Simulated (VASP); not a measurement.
# CaPtCl4 (P6/mmm) in VASP: a series of runs, part 2 of 2

VASP 6.6.1. The steps go on from the part before.

## (3) Relaxation of the atoms, RPBE

INCAR

```
PREC = Accurate
ENCUT = 520
EDIFF = 1E-7
ISMEAR = 0
SIGMA = 0.05
LREAL = F
LASPH = T
NELM = 60
ALGO = Normal
ISIF = 2
LWAVE = F
LCHARG = F
GGA = RP
IBRION = 2
NSW = 60
EDIFFG = -0.01
```

KPOINTS

```
Automatic mesh
0
Gamma
  7 7 3
```

POSCAR

```
CaPtCl4
1.0
    4.1596243300      0.0000000000      0.0000000000
   -2.0798121600      3.6023403400      0.0000000000
    0.0000000000      0.0000000000      8.8610453100
Ca Pt Cl
1 1 4
Direct
    0.0000000000      0.0000000000      0.5000000000
    0.0000000000      0.0000000000      0.0000000000
    0.3333333300      0.6666666700      0.7431401600
    0.3333333300      0.6666666700      0.2568598400
    0.6666666700      0.3333333300      0.7431401600
    0.6666666700      0.3333333300      0.2568598400
```

Potentials or basis: VASP PAW PBE potentials, release 64 (Ca_sv, Pt, Cl).

The run is started by

```sh
> cat potpaw_PBE.64/Ca_sv/POTCAR potpaw_PBE.64/Pt/POTCAR potpaw_PBE.64/Cl/POTCAR > POTCAR
> mpirun -np 1 vasp_std > vasp.out
```

OUTCAR:

```text
PREC = Accurate
   ENCUT = 520
   EDIFF = 1E-7
   ISMEAR = 0
   LREAL = F
   LASPH = T
   NELM = 60
   ISIF = 2
   GGA = RP
   IBRION = 2
   NSW = 60
   EDIFFG = -0.01

 ion  position               nearest neighbor table
   1  0.000  0.000  0.500-
   2  0.000  0.000  0.000-
   3  0.333  0.667  0.743-   5 2.40   5 2.40   5 2.40
   4  0.333  0.667  0.257-   6 2.40   6 2.40   6 2.40
   5  0.667  0.333  0.743-   3 2.40   3 2.40   3 2.40
   6  0.667  0.333  0.257-   4 2.40   4 2.40   4 2.40

  LATTYP: Found a hexagonal cell.
 ALAT       =     4.1596243300
 C/A-ratio  =     2.1302513417

  Lattice vectors:

 A1 = (   4.1596243300,   0.0000000000,   0.0000000000)
 A2 = (  -2.0798121600,   3.6023403400,   0.0000000000)
 A3 = (   0.0000000000,   0.0000000000,   8.8610453100)

Analysis of symmetry for initial positions (statically):
=====================================================================
 Subroutine PRICEL returns:
 Original cell was already a primitive cell.

 Routine SETGRP: Setting up the symmetry group for a
 hexagonal supercell.

 Subroutine GETGRP returns: Found 24 space group operations
 (whereof 24 operations were pure point group operations)
 out of a pool of 24 trial point group operations.

The static configuration has the point symmetry D_6h.

Analysis of symmetry for dynamics (positions and initial velocities):
=====================================================================
 Subroutine PRICEL returns:
 Original cell was already a primitive cell.

 Routine SETGRP: Setting up the symmetry group for a
 hexagonal supercell.

 Subroutine GETGRP returns: Found 24 space group operations
 (whereof 24 operations were pure point group operations)
 out of a pool of 24 trial point group operations.

The dynamic configuration has the point symmetry D_6h.

 Subroutine INISYM returns: Found 24 space group operations
 (whereof 24 operations are pure point group operations),
 and found     1 'primitive' translations

----------------------------------------------------------------------------------------

                                     Primitive cell

  volume of cell :     132.7773

  direct lattice vectors                    reciprocal lattice vectors
     4.159624330  0.000000000  0.000000000     0.240406325  0.138798656  0.000000000
    -2.079812160  3.602340340  0.000000000     0.000000000  0.277597313  0.000000000
     0.000000000  0.000000000  8.861045310     0.000000000  0.000000000  0.112853503

  length of vectors
     4.159624330  4.159624328  8.861045310     0.277597313  0.277597313  0.112853503

  position of ions in fractional coordinates (direct lattice)
     0.000000000  0.000000000  0.500000000
     0.000000000  0.000000000  0.000000000
     0.333333330  0.666666670  0.743140160
     0.333333330  0.666666670  0.256859840
     0.666666670  0.333333330  0.743140160
     0.666666670  0.333333330  0.256859840

  ion indices of the primitive-cell ions
   primitive index   ion index
                 1           1
                 2           2
                 3           3
                 4           4
                 5           5
                 6           6

----------------------------------------------------------------------------------------

 KPOINTS: Automatic mesh

Automatic generation of k-mesh.
 Grid dimensions read from file:
 generate k-points for:    7    7    3

 Generating k-lattice:

  Cartesian coordinates                     Fractional coordinates (reciprocal lattice)
     0.034343761  0.019828379  0.000000000     0.142857143  0.000000000  0.000000000
     0.000000000  0.039656759  0.000000000     0.000000000  0.142857143  0.000000000
     0.000000000  0.000000000  0.037617834     0.000000000  0.000000000  0.333333333

  Length of vectors
     0.039656759  0.039656759  0.037617834

  Shift w.r.t. Gamma in fractional coordinates (k-lattice)
     0.000000000  0.000000000  0.000000000

 Subroutine IBZKPT returns following result:
 ===========================================

 Found     16 irreducible k-points:

 Following reciprocal coordinates:
            Coordinates               Weight
  0.000000  0.000000  0.000000      1.000000
  0.142857 -0.000000  0.000000      6.000000
  0.285714 -0.000000  0.000000      6.000000
  0.428571 -0.000000  0.000000      6.000000
  0.142857  0.142857  0.000000      6.000000
  0.285714  0.142857  0.000000     12.000000
[... 8 lines left out ...]
  0.428571  0.142857  0.333333     12.000000
  0.285714  0.285714  0.333333     12.000000
   k-points           NKPTS =     16   k-points in BZ     NKDIM =     16   number of bands    NBANDS=     28
   number of dos      NEDOS =    301   number of ions     NIONS =      6
   total plane-waves  NPLWV =  71680
   dimension x,y,z NGX =    32 NGY =   32 NGZ =   70
   dimension x,y,z NGXF=    64 NGYF=   64 NGZF=  140
   ions per type =               1   1   4
   NGX,Y,Z   is equivalent  to a cutoff of  12.79, 12.79, 13.13 a.u.
   NGXF,Y,Z  is equivalent  to a cutoff of  25.58, 25.58, 26.27 a.u.
 SYSTEM =  unknown system
   PREC   = accura    normal or accurate (medium, high low for compatibility)
   ISTART =      0    job   : 0-new  1-cont  2-samecut
   ICHARG =      2    charge: 1-file 2-atom 10-const
   ISPIN  =      1    spin polarized calculation?
   LNONCOLLINEAR =      F non collinear calculations
   LSORBIT =      F    spin-orbit coupling
   LASPH  =      T    aspherical Exc in radial PAW
   ENCUT  =  520.0 eV  38.22 Ry    6.18 a.u.   7.73  7.73 16.48*2*pi/ulx,y,z
   NELM   =     60;   NELMIN=  2; NELMDL= -5     # of ELM steps
   EDIFF  = 0.1E-06   stopping-criterion for ELM
   LREAL  =      F    real-space projection
   EDIFFG = -.1E-01   stopping-criterion for IOM
   NSW    =     60    number of steps for IOM
   IBRION =      2    ionic relax: 0-MD 1-quasi-New 2-CG
   NFREE  =      1    steps in history (QN), initial steepest desc. (CG)
   ISIF   =      2    stress and relaxation
   ISYM   =      2    0-nonsym 1-usesym 2-fastsym
   POTIM  = 0.5000    time-step for ionic-motion
   TEBEG  =    0.0;   TEEND  =   0.0 temperature during run
   PSTRESS=    0.0 pullay stress
   NELECT =      48.0000    total number of electrons
   NUPDOWN=      -1.0000    fix difference up-down
   EMIN   =  10.00;   EMAX   =-10.00  energy-range for DOS
   EFERMI =   0.00;   METHOD = LEGACY
   ISMEAR =     0;   SIGMA  =   0.05  broadening in eV -4-tet -1-fermi 0-gaus
   EFERMI_NEDOS =   21; number of points for ismear=-14 and -15
   IALGO  =     38    algorithm
   IMIX   =      4    mixing-type and parameters
     AMIX     =   0.40;   BMIX     =  1.00
     AMIX_MAG =   1.60;   BMIX_MAG =  1.00
  volume/ion in A,a.u.               =      22.13       149.34
  Fermi-wavevector in a.u.,A,eV,Ry     =   1.166220  2.203837 18.504877  1.360070
  Thomas-Fermi vector in A             =   2.302736
   LORBIT       =      0    0 simple, 1 ext, 2 COOP (PROOUT), +10 PAW based schemes
   GGA     = RP    functional components
   LHFCALC =     F    Hartree Fock is set to
   AEXX    =    0.0000 exact exchange contribution
   IVDW    =     0    specifies the selected vdW correction
   LEPSILON=     F    determine dielectric tensor
   LRPA    =     F    only Hartree local field effects (RPA)
 conjugate gradient relaxation of ions
 non-spin polarized calculation
 Gauss-broadening in eV      SIGMA  =   0.05
  energy-cutoff  :      520.00
  volume of cell :      132.78
 maximum number of plane-waves:      3603
 NGX is ok and might be reduce to    32
   NGX = 15   NGY = 15   NGZ = 33

--------------------------------------- Ionic step        1  -------------------------------------------

 number of electron      47.9999999 magnetization

 Free energy of the ion-electron system (eV)
  ---------------------------------------------------
  ext. energy  EPLUGINS =         0.00000000
  ---------------------------------------------------
  free energy    TOTEN  =        -9.71954988 eV

  energy without entropy =       -9.71462638  energy(sigma->0) =       -9.71708813

------------------------ aborting loop because EDIFF is reached ----------------------------------------

  FORCE on cell =-STRESS in cart. coord.  units (eV):
  Direction    XX          YY          ZZ          XY          YZ          ZX
  --------------------------------------------------------------------------------------
  -------------------------------------------------------------------------------------
  Total       18.5100798     18.5100798     -6.9168796      0.0000000     -0.0000000      0.0000000
  in kB      223.3546846    223.3546846    -83.4635769      0.0000003     -0.0000000      0.0000000
  external PRESSURE =     121.0819308 kB  Pullay stress =       0.0000000 kB
[... 265 lines left out ...]
  energy  without entropy=      -10.5277274799  energy(sigma->0) =      -10.53149326

--------------------------------------- Ionic step        8  -------------------------------------------

 number of electron      47.9999994 magnetization

 Free energy of the ion-electron system (eV)
  ---------------------------------------------------
  ext. energy  EPLUGINS =         0.00000000
  ---------------------------------------------------
  free energy    TOTEN  =       -10.53540269 eV

  energy without entropy =      -10.52793398  energy(sigma->0) =      -10.53166833

 E-fermi :   4.2207     XC(G=0):  -9.2727

 val. band max:        4.2139529612   @ k =   0.1429  -0.0000   0.3333
 cond. band min:       4.2507307352   @ k =   0.4286  -0.0000   0.0000
 fundamental gap:      0.0367777740
 Fermi energy:         4.2206984995

 k-point     1 :       0.0000    0.0000    0.0000
  band No.  band energies     occupation
      1     -37.1977      2.00000
      2     -18.2157      2.00000
      3     -18.1291      2.00000
      4     -18.1291      2.00000
      5     -14.0924      2.00000
      6     -13.7816      2.00000
[... 518 lines left out ...]
  FREE ENERGIE OF THE ION-ELECTRON SYSTEM (eV)
  ---------------------------------------------------
  free  energy   TOTEN  =       -10.5354026874 eV

  energy  without entropy=      -10.5279339779  energy(sigma->0) =      -10.53166833

 reached required accuracy - stopping structural energy minimisation
```

CONTCAR:

```text
CaPtCl4
   1.00000000000000
     4.1596243299999998    0.0000000000000000    0.0000000000000000
    -2.0798121599999999    3.6023403400000000    0.0000000000000000
     0.0000000000000000    0.0000000000000000    8.8610453099999997
  Ca              Pt              Cl
     1     1     4
Direct
     1.0000000000000000    0.0000000000000000    0.5000000000000000
     1.0000000000000000    0.0000000000000000    0.0000000000000000
     0.3333333300000021    0.6666666699999979    0.6948602846719317
     0.3333333300000021    0.6666666699999979    0.3051397153280684
     0.6666666699999979    0.3333333300000021    0.6948602846719317
     0.6666666699999979    0.3333333300000021    0.3051397153280684

  0.00000000E+00  0.00000000E+00  0.00000000E+00
  0.00000000E+00  0.00000000E+00  0.00000000E+00
  0.00000000E+00  0.00000000E+00  0.00000000E+00
  0.00000000E+00  0.00000000E+00  0.00000000E+00
  0.00000000E+00  0.00000000E+00  0.00000000E+00
  0.00000000E+00  0.00000000E+00  0.00000000E+00
```

It took 4.9 min on 1 thread of Intel Xeon 6975P-C (Granite Rapids), shared host; peak memory 0.29 GiB.

Results:

- Free energy: -10.5354 eV
- Energy gained by relaxing: 136.0 meV/atom
- Ionic steps: 8
- Pressure after relaxing: 14.9 GPa
- Largest force after relaxing: 0.008 eV/Å
- Band gap on the k mesh: none (metal or under the smearing width)

Forces in eV/Å, atoms in the order of the input:
```
Ca   0.000  0.000  0.000
Pt   0.000  0.000  0.000
Cl   0.000  0.000  0.008
Cl   0.000  0.000 -0.008
Cl   0.000  0.000  0.008
Cl   0.000  0.000 -0.008
```

The path:
| step | energy change (eV) | largest force (eV/Å) | pressure (GPa) |
| --- | --- | --- | --- |
| 1 | 0.0000 | 0.7488 | 12.11 |
| 2 | -0.1073 | 0.7343 | 12.21 |
| 3 | -0.4068 | 0.6338 | 12.64 |
| 4 | -0.7899 | 0.1968 | 14.18 |
| 5 | -0.8081 | 0.1187 | 15.31 |
| 6 | -0.8158 | 0.0106 | 14.85 |
| 7 | -0.8157 | 0.0179 | 14.95 |
| 8 | -0.8159 | 0.0083 | 14.92 |

Final structure:
```
Ca Pt Cl
1.0
     4.15962    0.00000    0.00000
    -2.07981    3.60234    0.00000
     0.00000    0.00000    8.86105
Ca Pt Cl
1 1 4
Direct
  0.00000 0.00000 0.50000
  0.00000 0.00000 0.00000
  0.33333 0.66667 0.69486
  0.33333 0.66667 0.30514
  0.66667 0.33333 0.69486
  0.66667 0.33333 0.30514
```

Caveat: the PAW data sets were made with another functional, which shifts forces and pressure a little. The run has no spin-orbit coupling, so splittings on Pt are missing.
